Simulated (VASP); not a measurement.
All values below come from vdW-DF-cx, VASP's PBE PAW potentials (set 64) (plane waves; VASP).

VASP input:

### KPOINTS
```
K-points
0
Gamma
7 7 4
```

### INCAR
```
ISMEAR=0   # Gaussian
LMAXMIX=6   # l cut-off of mixed one-centre charges
EDIFFG=-0.01   # ionic stop
LWAVE=.FALSE.
GGA=CX
PREC=Accurate
ALGO=Normal
IBRION=2   # conjugate gradients
SIGMA=0.05
AGGAC=0.0
EDIFF=1E-7
LCHARG=.FALSE.
NELM=100   # most electronic steps
LREAL=.FALSE.
LUSE_VDW=.TRUE.
ISIF=4
SYSTEM=HfS2
NSW=30
ENCUT=520
LASPH=.TRUE.
```

**POSCAR**
```
HfS2
1
    1.8347744749    -3.1779223967     0.0000000000
    1.8347744749     3.1779223967     0.0000000000
    0.0000000000     0.0000000000     5.9410767562
Hf S
1 2
Direct
  1.0000000000   0.0000000000   1.0000000000
  0.3333330000   0.6666670000   0.2493960387
  0.6666670000   0.3333330000   0.7506039613
```

POTCAR, in this order: Hf_pv S (PBE.64 set). Program: vasp_std.

The resulting files:

### OSZICAR
```
       N       E                     dE             d eps       ncg     rms          rms(c)
DAV:   1     0.100118598235E+03    0.10012E+03   -0.11017E+04   840   0.129E+03
DAV:   2    -0.138040992632E+02   -0.11392E+03   -0.11093E+03  1085   0.256E+02
DAV:   3    -0.196868385735E+02   -0.58827E+01   -0.58717E+01  1176   0.522E+01
DAV:   4    -0.197577106184E+02   -0.70872E-01   -0.70852E-01  1128   0.671E+00
DAV:   5    -0.197593373889E+02   -0.16268E-02   -0.16264E-02  1205   0.925E-01    0.455E+01
DAV:   6    -0.180171607406E+02    0.17422E+01   -0.62376E+00  1008   0.120E+01    0.352E+01
DAV:   7    -0.179507598135E+02    0.66401E-01   -0.14068E+00  1148   0.764E+00    0.441E+00
DAV:   8    -0.179233948475E+02    0.27365E-01   -0.15059E-01  1050   0.256E+00    0.157E+00
DAV:   9    -0.179189811072E+02    0.44137E-02   -0.28426E-02  1141   0.106E+00    0.632E-01
DAV:  10    -0.179191089709E+02   -0.12786E-03   -0.30160E-03  1169   0.334E-01    0.261E-01
DAV:  11    -0.179191935833E+02   -0.84612E-04   -0.29389E-04  1166   0.118E-01    0.361E-01
DAV:  12    -0.179191627664E+02    0.30817E-04   -0.12181E-04  1134   0.623E-02    0.255E-02
DAV:  13    -0.179191660183E+02   -0.32519E-05   -0.75384E-06  1071   0.203E-02    0.948E-03
DAV:  14    -0.179191664230E+02   -0.40464E-06   -0.62463E-07  1218   0.557E-03    0.406E-03
DAV:  15    -0.179191665332E+02   -0.11027E-06   -0.15786E-07  1038   0.263E-03    0.100E-03
DAV:  16    -0.179191665550E+02   -0.21761E-07   -0.27140E-08   805   0.106E-03
   1 F= -.17919167E+02 E0= -.17919167E+02  d E =-.179192E+02
       N       E                     dE             d eps       ncg     rms          rms(c)
DAV:   1    -0.179451374559E+02   -0.25971E-01   -0.24826E+00   840   0.849E+00    0.192E+00
DAV:   2    -0.179517104089E+02   -0.65730E-02   -0.12227E-01   952   0.220E+00    0.110E+00
DAV:   3    -0.179511124401E+02    0.59797E-03   -0.32632E-03  1175   0.390E-01    0.496E-01
DAV:   4    -0.179509459653E+02    0.16647E-03   -0.10999E-03  1022   0.181E-01    0.182E-01
DAV:   5    -0.179509565482E+02   -0.10583E-04   -0.77872E-05  1169   0.581E-02    0.644E-02
DAV:   6    -0.179509498346E+02    0.67137E-05   -0.23478E-05   994   0.270E-02    0.249E-02
DAV:   7    -0.179509496977E+02    0.13684E-06   -0.72375E-06  1120   0.146E-02    0.837E-03
DAV:   8    -0.179509497880E+02   -0.90276E-07   -0.10890E-06  1092   0.629E-03    0.156E-03
DAV:   9    -0.179509497789E+02    0.91236E-08   -0.61221E-08   658   0.172E-03
   2 F= -.17950950E+02 E0= -.17950950E+02  d E =-.317832E-01
       N       E                     dE             d eps       ncg     rms          rms(c)
DAV:   1    -0.179568586108E+02   -0.59088E-02   -0.25933E+00   840   0.868E+00    0.202E+00
DAV:   2    -0.179634711068E+02   -0.66125E-02   -0.12598E-01   952   0.224E+00    0.114E+00
DAV:   3    -0.179627917602E+02    0.67935E-03   -0.36090E-03  1145   0.409E-01    0.499E-01
DAV:   4    -0.179626337519E+02    0.15801E-03   -0.10894E-03  1022   0.182E-01    0.179E-01
DAV:   5    -0.179626433667E+02   -0.96148E-05   -0.67821E-05  1156   0.555E-02    0.610E-02
DAV:   6    -0.179626376074E+02    0.57593E-05   -0.23932E-05   987   0.273E-02    0.246E-02
DAV:   7    -0.179626376993E+02   -0.91826E-07   -0.56122E-06  1092   0.131E-02    0.875E-03
DAV:   8    -0.179626378328E+02   -0.13356E-06   -0.10284E-06  1078   0.605E-03    0.162E-03
DAV:   9    -0.179626378273E+02    0.54806E-08   -0.68237E-08   616   0.174E-03
   3 F= -.17962638E+02 E0= -.17962638E+02  d E =-.434713E-01
       N       E                     dE             d eps       ncg     rms          rms(c)
DAV:   1    -0.179899798314E+02   -0.27342E-01   -0.12251E+00   840   0.760E+00    0.127E+00
DAV:   2    -0.179728674007E+02    0.17112E-01   -0.69331E-02  1092   0.175E+00    0.562E-01
DAV:   3    -0.179703356928E+02    0.25317E-02   -0.65615E-03  1100   0.466E-01    0.256E-01
DAV:   4    -0.179697270677E+02    0.60863E-03   -0.12005E-03  1104   0.210E-01    0.150E-01
DAV:   5    -0.179695998400E+02    0.12723E-03   -0.36932E-04  1057   0.117E-01    0.664E-02
DAV:   6    -0.179696150449E+02   -0.15205E-04   -0.43882E-05  1036   0.447E-02    0.301E-02
DAV:   7    -0.179696199304E+02   -0.48855E-05   -0.97425E-06  1066   0.183E-02    0.121E-02
DAV:   8    -0.179696210668E+02   -0.11364E-05   -0.14508E-06  1050   0.773E-03    0.447E-03
DAV:   9    -0.179696215543E+02   -0.48749E-06   -0.91078E-07   917   0.606E-03    0.129E-03
DAV:  10    -0.179696215693E+02   -0.15030E-07   -0.39421E-08   665   0.136E-03
   4 F= -.17969622E+02 E0= -.17969622E+02  d E =-.698374E-02
       N       E                     dE             d eps       ncg     rms          rms(c)
DAV:   1    -0.179846255674E+02   -0.15004E-01   -0.78902E-01   840   0.610E+00    0.102E+00
DAV:   2    -0.179734267644E+02    0.11199E-01   -0.45263E-02  1092   0.142E+00    0.449E-01
DAV:   3    -0.179718062714E+02    0.16205E-02   -0.41985E-03  1093   0.372E-01    0.205E-01
DAV:   4    -0.179714094687E+02    0.39680E-03   -0.75915E-04  1104   0.167E-01    0.120E-01
DAV:   5    -0.179713235500E+02    0.85919E-04   -0.24724E-04  1064   0.959E-02    0.532E-02
DAV:   6    -0.179713342037E+02   -0.10654E-04   -0.29105E-05  1050   0.365E-02    0.241E-02
DAV:   7    -0.179713376018E+02   -0.33981E-05   -0.65484E-06  1030   0.150E-02    0.950E-03
DAV:   8    -0.179713384504E+02   -0.84859E-06   -0.10088E-06  1064   0.649E-03    0.351E-03
DAV:   9    -0.179713387797E+02   -0.32931E-06   -0.60931E-07   917   0.495E-03    0.105E-03
DAV:  10    -0.179713387904E+02   -0.10684E-07   -0.26706E-08   553   0.113E-03
   5 F= -.17971339E+02 E0= -.17971339E+02  d E =-.870096E-02
       N       E                     dE             d eps       ncg     rms          rms(c)
DAV:   1    -0.179713629026E+02   -0.24123E-04   -0.15723E-03   840   0.272E-01    0.453E-02
DAV:   2    -0.179713407843E+02    0.22118E-04   -0.88772E-05  1092   0.631E-02    0.198E-02
DAV:   3    -0.179713373833E+02    0.34010E-05   -0.86291E-06  1100   0.168E-02    0.895E-03
DAV:   4    -0.179713365095E+02    0.87376E-06   -0.14708E-06  1104   0.732E-03    0.536E-03
DAV:   5    -0.179713363011E+02    0.20841E-06   -0.49312E-07  1015   0.425E-03    0.233E-03
DAV:   6    -0.179713363291E+02   -0.27999E-07   -0.48818E-08   455   0.162E-03
   6 F= -.17971336E+02 E0= -.17971336E+02  d E =-.869850E-02
```

OUTCAR:
```
------------------------ aborting loop because EDIFF is reached ----------------------------------------
  FORCE on cell =-STRESS in cart. coord.  units (eV):
  Direction    XX          YY          ZZ          XY          YZ          ZX
  --------------------------------------------------------------------------------------
  Total       -0.5349535     -0.5349535     -0.5289493     -0.0000000      0.0000000      0.0000000
  in kB      -12.3710200    -12.3710187    -12.2321706     -0.0000000      0.0000000      0.0000000
  external PRESSURE =     -12.3247364 kB  Pullay stress =       0.0000000 kB
  volume of cell :       69.28
      direct lattice vectors                 reciprocal lattice vectors
     1.809639773 -3.134387873 -0.000000000     0.276298083 -0.159520781 -0.000000000
     1.809639773  3.134387873  0.000000000     0.276298083  0.159520781  0.000000000
     0.000000000 -0.000000000  6.107258034     0.000000000 -0.000000000  0.163739602
  FREE ENERGIE OF THE ION-ELECTRON SYSTEM (eV)
  ---------------------------------------------------
  free  energy   TOTEN  =       -17.9713363291 eV

  energy  without entropy=      -17.9713363291  energy(sigma->0) =      -17.97133633

 reached required accuracy - stopping structural energy minimisation
```
(Selected blocks of OUTCAR.)

CONTCAR:
```
HfS2
   1.00000000000000
     1.8096397732432472   -3.1343878732995591   -0.0000000000000000
     1.8096397732432472    3.1343878732995591    0.0000000000000000
     0.0000000000000000   -0.0000000000000000    6.1072580337302549
  Hf              S
     1     2
Direct
     0.0000000000000000    0.0000000000000000    0.0000000000000000
     0.3333330000000032    0.6666669999999968    0.2375219838255008
     0.6666669999999968    0.3333330000000032    0.7624780161744993
```

The compound is HfS2 in the 1T layered structure. This cell is one point of a volume scan, at 1.06 of the reference volume. Symmetry was kept, so distortions that lower it aren't found.
